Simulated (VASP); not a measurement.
Here is the system:

```
Al31BeAs32
1.0
   11.46485     0.00000     0.00000
    0.00000    11.46485     0.00000
    0.00000     0.00000    11.46485
Al As Be
31 32 1
Direct
  0.50000   0.00000   0.00000
  0.75000   0.25000   0.00000
  0.75000   0.00000   0.25000
  0.00000   0.00000   0.00000
  0.25000   0.25000   0.00000
  0.50000   0.50000   0.00000
  0.75000   0.75000   0.00000
  0.25000   0.00000   0.25000
  0.50000   0.25000   0.25000
  0.75000   0.50000   0.25000
  0.50000   0.00000   0.50000
  0.75000   0.25000   0.50000
  0.75000   0.00000   0.75000
  0.00000   0.50000   0.00000
  0.25000   0.75000   0.00000
  0.00000   0.25000   0.25000
  0.25000   0.50000   0.25000
  0.50000   0.75000   0.25000
  0.00000   0.00000   0.50000
  0.25000   0.25000   0.50000
  0.75000   0.75000   0.50000
  0.25000   0.00000   0.75000
  0.50000   0.25000   0.75000
  0.75000   0.50000   0.75000
  0.00000   0.75000   0.25000
  0.00000   0.50000   0.50000
  0.25000   0.75000   0.50000
  0.00000   0.25000   0.75000
  0.25000   0.50000   0.75000
  0.50000   0.75000   0.75000
  0.00000   0.75000   0.75000
  0.62500   0.12500   0.12500
  0.87500   0.37500   0.12500
  0.87500   0.12500   0.37500
  0.12500   0.12500   0.12500
  0.37500   0.37500   0.12500
  0.62500   0.62500   0.12500
  0.87500   0.87500   0.12500
  0.37500   0.12500   0.37500
  0.62541   0.37913   0.37851
  0.87500   0.62500   0.37500
  0.62500   0.12500   0.62500
  0.87500   0.37500   0.62500
  0.87500   0.12500   0.87500
  0.12500   0.62500   0.12500
  0.37500   0.87500   0.12500
  0.12500   0.37500   0.37500
  0.37593   0.62669   0.37536
  0.62500   0.87500   0.37500
  0.12500   0.12500   0.62500
  0.37607   0.37914   0.62646
  0.62290   0.62138   0.62654
  0.87500   0.87500   0.62500
  0.37500   0.12500   0.87500
  0.62500   0.37500   0.87500
  0.87500   0.62500   0.87500
  0.12500   0.87500   0.37500
  0.12500   0.62500   0.62500
  0.37500   0.87500   0.62500
  0.12500   0.37500   0.87500
  0.37500   0.62500   0.87500
  0.62500   0.87500   0.87500
  0.12500   0.87500   0.87500
  0.49953   0.49757   0.50341
```

Calculation: PBE GGA, VASP's PBE PAW potentials (set 64) (plane waves; VASP). Settings: PREC = Normal, LREAL = Auto, ISYM = 0, EDIFF = 1E-5, 400 eV cut-off, 1×1×1 Γ-centred mesh, Gaussian smearing of 0.050 eV, potentials Al As Be. Starting moments (MAGMOM): 64*0.0156. The cell's moment is fixed (NUPDOWN = 1).

The supercell is sampled at Γ alone, which is coarse: total energies, pressure and levels can be off, energies of defects by several tenths of an eV.

### Question
The ions are relaxed. Predict the relaxed structure.

### Answer

```
Al31BeAs32
1.0
   11.46485     0.00000     0.00000
    0.00000    11.46485     0.00000
    0.00000     0.00000    11.46485
Al As Be
31 32 1
Cartesian
  5.73286   0.00193   0.00144
  8.59648   2.86779   0.00087
  8.59577  11.46268   2.87058
  0.00032  11.46482   0.00032
  2.87071   2.86980   0.00389
  5.73242   5.73228   0.00169
  8.59613   8.59607   0.00175
  2.87090   0.00438   2.87099
  5.75962   2.90828   2.90916
  8.56053   5.70960   2.90704
  5.73245   0.00049   5.73232
  8.56092   2.90528   5.70960
  8.59559   0.00176   8.59561
 11.46421   5.73180   0.00215
  2.86828   8.59727   0.00075
  0.00303   2.86981   2.87039
  2.90517   5.75781   2.90539
  5.70883   8.56103   2.90536
 11.46398   0.00068   5.73316
  2.90506   2.90576   5.75956
  8.55894   8.55814   5.76041
  2.86924  11.46345   8.59624
  5.70849   2.90350   8.56334
  8.56317   5.75435   8.56478
 11.46305   8.59620   2.87048
  0.00059   5.73253   5.73232
  2.90364   8.56234   5.70883
 11.46459   2.86828   8.59638
  2.90013   5.71181   8.56601
  5.75579   8.56250   8.56472
  0.00074   8.59692   8.59606
  7.16260   1.44206   1.44387
 10.02285   4.30237   1.44347
 10.02330   1.44231   4.30214
  1.43325   1.43347   1.43326
  4.30137   4.30057   1.44218
  7.16478   7.16472   1.44015
 10.03164  10.03212   1.43303
  4.30164   1.44295   4.30181
  7.07625   4.39338   4.39425
 10.02517   7.16524   4.30120
  7.16383   1.44074   7.16418
 10.02641   4.30030   7.16503
 10.03176   1.43291  10.03185
  1.44006   7.16303   1.44193
  4.30252  10.02584   1.44211
  1.44059   4.30084   4.30086
  4.38827   7.07872   4.38987
  7.16465  10.02474   4.30141
  1.44126   1.44044   7.16283
  4.38355   4.38966   7.08504
  7.07627   7.07553   7.08471
 10.02266  10.02454   7.16301
  4.30151   1.44096  10.02468
  7.16503   4.29927  10.02748
 10.02513   7.16330  10.02506
  1.44055  10.02628   4.30209
  1.43872   7.16574   7.16464
  4.30057  10.02593   7.16482
  1.43991   4.30188  10.02645
  4.29931   7.16584  10.02798
  7.16312  10.02619  10.02530
  1.43277  10.03223  10.03175
  5.73039   5.73153   5.74346
``` The cell ends with 1.00 μB, on the first 30 sites 0.00 0.00 0.00 0.00 0.00 0.00 0.00 0.00 0.00 0.00 0.00 0.00 0.00 0.00 0.00 0.00 0.00 0.00 0.00 0.00 0.00 0.00 0.00 0.00 0.00 0.00 0.00 0.00 0.00 0.00 μB.

### Question
How much energy does the relaxation gain?

### Answer
The energy (σ→0) changes by -5.1 meV/atom, in 8 ionic steps.

The cell is a supercell with a defect, built from AlAs (zinc blende): Be_Al.
